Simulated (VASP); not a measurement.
# MgZnTe2 (CuAu-ordered zincblende type (invented)) (P-4m2) in VASP: a series of runs

The runs below take MgZnTe2 (CuAu-ordered zincblende type (invented)) through single point, with PBEsol.

Program: VASP 6.6.1. These are calculated values, not measurements. Logs are shortened: lines on timing, memory, paths and dates and some standing lists are left out, and cuts for length are marked.

## Step 1: The cell of the first run

Symmetry: P-4m2, No. 115, tetragonal system. The conventional cell has a = 4.443 Å, b = 4.443 Å, c = 6.241 Å, α = 90.00°, β = 90.00°, γ = 90.00°. Mg (site symmetry -4m2) has 4 Te at 2.77 Å within 3.7 Å. Within 3.5 Å of Zn (site symmetry -4m2) lie 4 Te at 2.66 Å. Te (site symmetry 2mm) has 2 Zn at 2.66 Å and 2 Mg at 2.77 Å within 3.5 Å.

## Step 2: Single point, PBEsol

The input, INCAR:

```
PREC = Accurate
ENCUT = 520
EDIFF = 1E-6
ISMEAR = 0
SIGMA = 0.1
LREAL = False
LASPH = True
NELM = 100
ALGO = Normal
ISIF = 2
LWAVE = False
LCHARG = False
GGA = PS
NBANDS = 21
```

The input, KPOINTS:

```
Automatic mesh
0
Gamma
  4 4 4
```

The input, POSCAR:

```
MgZnTe2
1.0
    4.4432538980      0.0000000000      0.0000000000
    0.0000000000      4.4432538980      0.0000000000
    0.0000000000      0.0000000000      6.2414208853
Mg Zn Te
1 1 2
Direct
    0.0000000000      0.0000000000      0.0000000000
    0.5000000000      0.5000000000      0.5000000000
    0.0000000000      0.5000000000      0.2662897516
    0.5000000000      0.0000000000      0.7337102484
```

Potentials or basis: VASP PAW PBE potentials, release 64 (Mg, Zn, Te).

Run with:

```sh
> cat potpaw_PBE.64/Mg/POTCAR potpaw_PBE.64/Zn/POTCAR potpaw_PBE.64/Te/POTCAR > POTCAR
> mpirun -np 1 vasp_std > vasp.out
```

OUTCAR:

```text
PREC = Accurate
   ENCUT = 520
   EDIFF = 1E-6
   ISMEAR = 0
   LREAL = False
   LASPH = True
   NELM = 100
   ISIF = 2
   GGA = PS

 ion  position               nearest neighbor table
   1  0.000  0.000  0.000-   3 2.77   4 2.77   3 2.77   4 2.77
   2  0.500  0.500  0.500-   3 2.66   4 2.66   4 2.66   3 2.66
   3  0.000  0.500  0.266-   2 2.66   2 2.66   1 2.77   1 2.77
   4  0.500  0.000  0.734-   2 2.66   2 2.66   1 2.77   1 2.77

  LATTYP: Found a simple tetragonal cell.
 ALAT       =     4.4432538980
 C/A-ratio  =     1.4046959792

  Lattice vectors:

 A1 = (   4.4432538980,   0.0000000000,   0.0000000000)
 A2 = (   0.0000000000,   4.4432538980,   0.0000000000)
 A3 = (   0.0000000000,   0.0000000000,   6.2414208853)

Analysis of symmetry for initial positions (statically):
=====================================================================
 Subroutine PRICEL returns:
 Original cell was already a primitive cell.

 Routine SETGRP: Setting up the symmetry group for a
 simple tetragonal supercell.

 Subroutine GETGRP returns: Found  8 space group operations
 (whereof  8 operations were pure point group operations)
 out of a pool of 16 trial point group operations.

The static configuration has the point symmetry D_2d.

Analysis of symmetry for dynamics (positions and initial velocities):
=====================================================================
 Subroutine PRICEL returns:
 Original cell was already a primitive cell.

 Routine SETGRP: Setting up the symmetry group for a
 simple tetragonal supercell.

 Subroutine GETGRP returns: Found  8 space group operations
 (whereof  8 operations were pure point group operations)
 out of a pool of 16 trial point group operations.

The dynamic configuration has the point symmetry D_2d.

 Subroutine INISYM returns: Found  8 space group operations
 (whereof  8 operations are pure point group operations),
 and found     1 'primitive' translations

----------------------------------------------------------------------------------------

                                     Primitive cell

  volume of cell :     123.2213

  direct lattice vectors                    reciprocal lattice vectors
     4.443253898  0.000000000  0.000000000     0.225060288  0.000000000  0.000000000
     0.000000000  4.443253898  0.000000000     0.000000000  0.225060288  0.000000000
     0.000000000  0.000000000  6.241420885     0.000000000  0.000000000  0.160219927

  length of vectors
     4.443253898  4.443253898  6.241420885     0.225060288  0.225060288  0.160219927

  position of ions in fractional coordinates (direct lattice)
     0.000000000  0.000000000  0.000000000
     0.500000000  0.500000000  0.500000000
     0.000000000  0.500000000  0.266289752
     0.500000000  0.000000000  0.733710248

  ion indices of the primitive-cell ions
   primitive index   ion index
                 1           1
                 2           2
                 3           3
                 4           4

----------------------------------------------------------------------------------------

 KPOINTS: Automatic mesh

Automatic generation of k-mesh.
 Grid dimensions read from file:
 generate k-points for:    4    4    4

 Generating k-lattice:

  Cartesian coordinates                     Fractional coordinates (reciprocal lattice)
     0.056265072  0.000000000  0.000000000     0.250000000  0.000000000  0.000000000
     0.000000000  0.056265072  0.000000000     0.000000000  0.250000000  0.000000000
     0.000000000  0.000000000  0.040054982     0.000000000  0.000000000  0.250000000

  Length of vectors
     0.056265072  0.056265072  0.040054982

  Shift w.r.t. Gamma in fractional coordinates (k-lattice)
     0.000000000  0.000000000  0.000000000

 Subroutine IBZKPT returns following result:
 ===========================================

 Found     18 irreducible k-points:

 Following reciprocal coordinates:
            Coordinates               Weight
  0.000000  0.000000  0.000000      1.000000
  0.250000  0.000000  0.000000      4.000000
  0.500000  0.000000  0.000000      2.000000
  0.250000  0.250000  0.000000      4.000000
  0.500000  0.250000  0.000000      4.000000
  0.500000  0.500000  0.000000      1.000000
[... 10 lines left out ...]
  0.500000  0.250000  0.500000      4.000000
  0.500000  0.500000  0.500000      1.000000
   k-points           NKPTS =     18   k-points in BZ     NKDIM =     18   number of bands    NBANDS=     21
   number of dos      NEDOS =    301   number of ions     NIONS =      4
   total plane-waves  NPLWV =  62208
   dimension x,y,z NGX =    36 NGY =   36 NGZ =   48
   dimension x,y,z NGXF=    72 NGYF=   72 NGZF=   96
   ions per type =               1   1   2
   NGX,Y,Z   is equivalent  to a cutoff of  13.47, 13.47, 12.79 a.u.
   NGXF,Y,Z  is equivalent  to a cutoff of  26.94, 26.94, 25.57 a.u.
 SYSTEM =  unknown system
   PREC   = accura    normal or accurate (medium, high low for compatibility)
   ISTART =      0    job   : 0-new  1-cont  2-samecut
   ICHARG =      2    charge: 1-file 2-atom 10-const
   ISPIN  =      1    spin polarized calculation?
   LNONCOLLINEAR =      F non collinear calculations
   LSORBIT =      F    spin-orbit coupling
   LASPH  =      T    aspherical Exc in radial PAW
   ENCUT  =  520.0 eV  38.22 Ry    6.18 a.u.   8.26  8.26 11.60*2*pi/ulx,y,z
   NELM   =    100;   NELMIN=  2; NELMDL= -5     # of ELM steps
   EDIFF  = 0.1E-05   stopping-criterion for ELM
   LREAL  =      F    real-space projection
   EDIFFG = 0.1E-04   stopping-criterion for IOM
   NSW    =      0    number of steps for IOM
   IBRION =     -1    ionic relax: 0-MD 1-quasi-New 2-CG
   NFREE  =      0    steps in history (QN), initial steepest desc. (CG)
   ISIF   =      2    stress and relaxation
   ISYM   =      2    0-nonsym 1-usesym 2-fastsym
   POTIM  = 0.5000    time-step for ionic-motion
   TEBEG  =    0.0;   TEEND  =   0.0 temperature during run
   PSTRESS=    0.0 pullay stress
   NELECT =      26.0000    total number of electrons
   NUPDOWN=      -1.0000    fix difference up-down
   EMIN   =  10.00;   EMAX   =-10.00  energy-range for DOS
   EFERMI =   0.00;   METHOD = LEGACY
   ISMEAR =     0;   SIGMA  =   0.10  broadening in eV -4-tet -1-fermi 0-gaus
   EFERMI_NEDOS =   21; number of points for ismear=-14 and -15
   IALGO  =     38    algorithm
   IMIX   =      4    mixing-type and parameters
     AMIX     =   0.40;   BMIX     =  1.00
     AMIX_MAG =   1.60;   BMIX_MAG =  1.00
  volume/ion in A,a.u.               =      30.81       207.88
  Fermi-wavevector in a.u.,A,eV,Ry     =   0.974625  1.841773 12.924080  0.949893
  Thomas-Fermi vector in A             =   2.105099
   LORBIT       =      0    0 simple, 1 ext, 2 COOP (PROOUT), +10 PAW based schemes
   GGA     = PS    functional components
   LHFCALC =     F    Hartree Fock is set to
   AEXX    =    0.0000 exact exchange contribution
   IVDW    =     0    specifies the selected vdW correction
   LEPSILON=     F    determine dielectric tensor
   LRPA    =     F    only Hartree local field effects (RPA)
 non-spin polarized calculation
 Gauss-broadening in eV      SIGMA  =   0.10
  energy-cutoff  :      520.00
  volume of cell :      123.22
 maximum number of plane-waves:      3344
 NGX is ok and might be reduce to    36
   NGX = 17   NGY = 17   NGZ = 23

 number of electron      26.0000004 magnetization

 Free energy of the ion-electron system (eV)
  ---------------------------------------------------
  ext. energy  EPLUGINS =         0.00000000
  ---------------------------------------------------
  free energy    TOTEN  =       -12.69040782 eV

  energy without entropy =      -12.69040782  energy(sigma->0) =      -12.69040782

 E-fermi :   2.9285     XC(G=0):  -8.5560

 val. band max:        2.4807142399   @ k =   0.0000   0.0000   0.0000
 cond. band min:       3.9591786226   @ k =   0.0000   0.0000   0.0000
 fundamental gap:      1.4784643828
 Fermi energy:         2.9285038008

 k-point     1 :       0.0000    0.0000    0.0000
  band No.  band energies     occupation
      1      -8.5681      2.00000
      2      -7.5486      2.00000
      3      -4.0322      2.00000
      4      -4.0322      2.00000
      5      -3.9519      2.00000
      6      -3.8657      2.00000
[... 13 lines left out ...]
     20      10.2377      0.00000
     21      11.3155      0.00000

 k-point     2 :       0.2500    0.0000    0.0000
  band No.  band energies     occupation
      1      -8.3329      2.00000
      2      -7.5720      2.00000
      3      -4.0283      2.00000
      4      -4.0212      2.00000
      5      -3.9245      2.00000
      6      -3.8769      2.00000
[... 13 lines left out ...]
     20       9.9856      0.00000
     21      10.1332      0.00000

 k-point     3 :       0.5000    0.0000    0.0000
  band No.  band energies     occupation
      1      -7.8796      2.00000
      2      -7.8043      2.00000
      3      -4.0242      2.00000
      4      -3.9803      2.00000
      5      -3.8918      2.00000
      6      -3.8734      2.00000
[... 13 lines left out ...]
     20       8.7477      0.00000
     21       8.7805      0.00000
[... 313 lines left out ...]
 k-point    17 :       0.5000    0.2500    0.5000
  band No.  band energies     occupation
      1      -7.7140      2.00000
      2      -7.6769      2.00000
      3      -4.0057      2.00000
      4      -3.9207      2.00000
      5      -3.9152      2.00000
      6      -3.8567      2.00000
[... 13 lines left out ...]
     20       9.7814      0.00000
     21       9.8393      0.00000

 k-point    18 :       0.5000    0.5000    0.5000
  band No.  band energies     occupation
      1      -7.5574      2.00000
      2      -7.5574      2.00000
      3      -3.9735      2.00000
      4      -3.9458      2.00000
      5      -3.8891      2.00000
      6      -3.7893      2.00000
[... 13 lines left out ...]
     20       8.4711      0.00000
     21       9.0122      0.00000

------------------------ aborting loop because EDIFF is reached ----------------------------------------

  FORCE on cell =-STRESS in cart. coord.  units (eV):
  Direction    XX          YY          ZZ          XY          YZ          ZX
  --------------------------------------------------------------------------------------
  -------------------------------------------------------------------------------------
  Total       -0.1568933     -0.1568933     -0.0079805      0.0000000      0.0000000     -0.0000000
  in kB       -2.0399952     -2.0399952     -0.1037664      0.0000000      0.0000000     -0.0000000
  external PRESSURE =      -1.3945856 kB  Pullay stress =       0.0000000 kB

 VOLUME and BASIS-vectors are now :
 -----------------------------------------------------------------------------
  energy-cutoff  :      520.00
  volume of cell :      123.22
      direct lattice vectors                 reciprocal lattice vectors
     4.443253898  0.000000000  0.000000000     0.225060288  0.000000000  0.000000000
     0.000000000  4.443253898  0.000000000     0.000000000  0.225060288  0.000000000
     0.000000000  0.000000000  6.241420885     0.000000000  0.000000000  0.160219927

 POSITION                                       TOTAL-FORCE (eV/Angst)
 -----------------------------------------------------------------------------------
      0.00000      0.00000      0.00000        -0.000000      0.000000      0.000000
      2.22163      2.22163      3.12071        -0.000000     -0.000000      0.000000
      0.00000      2.22163      1.66203         0.000000     -0.000000      0.005540
      2.22163      0.00000      4.57939        -0.000000     -0.000000     -0.005540
 -----------------------------------------------------------------------------------
    total drift:                                0.000000      0.000000      0.000000

  FREE ENERGIE OF THE ION-ELECTRON SYSTEM (eV)
  ---------------------------------------------------
  free  energy   TOTEN  =       -12.6904078185 eV

  energy  without entropy=      -12.6904078185  energy(sigma->0) =      -12.69040782
```

Wall time 54 s (1 thread of Intel Xeon Platinum 8488C (Sapphire Rapids), shared host); peak memory 0.26 GiB.

Results:

```yaml
Free_energy: -12.6904 eV
Pressure: -0.1 GPa
Largest_force: 0.006 eV/Å
Band_gap_on_the_k_mesh: 1.48 eV
```

Forces on the atoms (eV/Å):
```
Mg   0.000  0.000  0.000
Zn   0.000  0.000  0.000
Te   0.000  0.000  0.006
Te   0.000  0.000 -0.006
```

Stress tensor (GPa, compression positive):
```
-0.20  0.00  0.00
 0.00 -0.20  0.00
 0.00  0.00 -0.01
```

Caveat: the PAW data sets were made with another functional, which shifts forces and pressure a little; spin-orbit coupling is left out, which moves the levels of the heavy elements. A k mesh can miss the band edges.

## Step 3: Single point, PBEsol

This run uses another cell than the first one, of 30.58 Å³/atom.

The input, INCAR:

```
ALGO = Normal
EDIFF = 1E-6
ENCUT = 520
GGA = PS
ISIF = 2
ISMEAR = 0
LASPH = True
LCHARG = False
LREAL = False
LWAVE = False
NBANDS = 21
NELM = 80
PREC = Accurate
SIGMA = 0.01
```

The input, KPOINTS:

```
k-points
0
Gamma
  6 6 6
```

The input, POSCAR:

```
MgZnTe2
1.0
    4.3995674674      0.0000000000      0.0000000000
    0.0000000000      4.3995674674      0.0000000000
    0.0000000000      0.0000000000      6.3192558797
Mg Zn Te
1 1 2
Direct
    0.0000000000      0.0000000000      0.0000000000
    0.5000000000      0.5000000000      0.5000000000
    0.0000000000      0.5000000000      0.2667097964
    0.5000000000      0.0000000000      0.7332902036
```

Potentials or basis: VASP PAW PBE potentials, release 64 (Mg, Zn, Te).

Run with:

```sh
> cat potpaw_PBE.64/Mg/POTCAR potpaw_PBE.64/Zn/POTCAR potpaw_PBE.64/Te/POTCAR > POTCAR
> mpirun -np 1 vasp_std > vasp.out
```

It took 92 s on 1 thread of Intel Xeon Platinum 8488C (Sapphire Rapids), shared host; peak memory 0.31 GiB.

The run converged. Its results:

```
Free energy            : -12.7295 eV
Pressure               : 0.1 GPa
Largest force          : 0.010 eV/Å
Band gap on the k mesh : 1.53 eV
```

Forces on the atoms (eV/Å):
```
Mg   0.000  0.000  0.000
Zn   0.000  0.000  0.000
Te   0.000  0.000 -0.010
Te   0.000  0.000  0.010
```

Levels at points of the mesh, in eV from the valence-band top:
```tsv
k point	band 10	band 11	band 12	band 13	band 14	band 15	band 16	band 17
(0.00, 0.00, 0.00)	-1.70	-0.04	0.00	0.00	1.53	2.44	3.06	4.90
(0.50, 0.00, 0.00)	-2.29	-1.94	-0.78	-0.58	3.14	4.28	5.36	5.40
(0.50, 0.50, 0.00)	-1.84	-1.77	-1.77	-1.61	2.39	2.45	2.45	3.24
(0.00, 0.00, 0.50)	-1.30	-1.30	-0.66	-0.66	2.82	3.34	3.76	4.21
(0.50, 0.00, 0.50)	-0.77	-0.73	-0.64	-0.56	1.83	3.05	5.05	5.08
(0.50, 0.50, 0.50)	-2.47	-2.37	-2.09	-2.09	4.45	4.45	4.71	5.37
```

Caveat: the PAW data sets were made with another functional, which shifts forces and pressure a little; spin-orbit coupling is left out, which moves the levels of the heavy elements.

## Step 4: Single point, PBEsol

This run uses another cell than the first one, of 30.58 Å³/atom.

The input, INCAR:

```
SYSTEM = MgZnTe2
PREC = Accurate
ENCUT = 520
EDIFF = 1E-6
ISMEAR = 0
SIGMA = 0.01
LREAL = .FALSE.
LASPH = .TRUE.
NELM = 80
ALGO = Normal
ISIF = 2
LWAVE = .FALSE.
LCHARG = .FALSE.
GGA = PS
NBANDS = 21
```

The input, KPOINTS:

```
regular mesh
0
G
  6 6 6
  0 0 0
```

POSCAR is that of step 3.

Run with:

```sh
> cat potpaw_PBE.64/Mg/POTCAR potpaw_PBE.64/Zn/POTCAR potpaw_PBE.64/Te/POTCAR > POTCAR
> mpirun -np 1 vasp_std > vasp.out
```

It took 84 s on 1 thread of Intel Xeon Platinum 8488C (Sapphire Rapids), shared host; peak memory 0.31 GiB.

Results (log left out):

- Free energy: -12.7295 eV
- Pressure: 0.1 GPa
- Largest force: 0.010 eV/Å
- Band gap on the k mesh: 1.53 eV

Forces on the atoms (eV/Å):
```
Mg   0.000  0.000  0.000
Zn   0.000  0.000  0.000
Te   0.000  0.000 -0.010
Te   0.000  0.000  0.010
```

Levels at points of the mesh, in eV from the valence-band top:
```
           k point  band 11  band 12  band 13  band 14  band 15  band 16
(0.00, 0.00, 0.00)    -0.04     0.00     0.00     1.53     2.44     3.06
(0.50, 0.00, 0.00)    -1.94    -0.78    -0.58     3.14     4.28     5.36
(0.50, 0.50, 0.00)    -1.77    -1.77    -1.61     2.39     2.45     2.45
(0.00, 0.00, 0.50)    -1.30    -0.66    -0.66     2.82     3.34     3.76
(0.50, 0.00, 0.50)    -0.73    -0.64    -0.56     1.83     3.05     5.05
(0.50, 0.50, 0.50)    -2.37    -2.09    -2.09     4.45     4.45     4.71
```

Caveat: the PAW data sets were made with another functional, which shifts forces and pressure a little; spin-orbit coupling is left out, which moves the levels of the heavy elements.
